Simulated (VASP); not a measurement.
Consider the following.

```
HgZn3Se4
1.0
    0.00000     2.87335     2.87335
    2.87335     0.00000     2.87335
   11.55067    11.55067    -0.05726
Zn Se Hg
3 4 1
Direct
  0.98585   0.98585   0.01061
  0.99947   0.99947   0.25040
  0.01174   0.01174   0.49119
  0.24270   0.24270   0.06797
  0.25543   0.25543   0.30843
  0.26893   0.26893   0.54830
  0.22782   0.22782   0.82913
  0.00805   0.00805   0.74396
```

Calculation: PBEsol GGA, VASP's PBE PAW potentials (set 64) (plane waves; VASP). Run with 400 eV cut-off, 8×8×2 Γ-centred mesh, tetrahedra with Blöchl corrections, potentials Zn Se Hg.

The cores are frozen, which limits the accuracy of field gradients.

Give the principal components of the electric field gradient (V/Å²) and the asymmetry η at each nucleus.

```tsv
atom	Vxx	Vyy	Vzz	η
Zn1	0.7	0.6	-1.3	0.01
Zn2	3.3	3.3	-6.6	0.00
Zn3	2.4	2.4	-4.8	0.00
Se4	8.5	8.5	-17.0	0.00
Se5	7.9	7.9	-15.8	0.00
Se6	-24.8	-24.8	49.5	0.00
Se7	-21.4	-21.4	42.8	0.00
Hg8	21.7	21.7	-43.3	0.00
```

The structure was generated: HgZn3Se4 was put into an ordered model structure (R3m), which need not be its known phase. It was relaxed first.
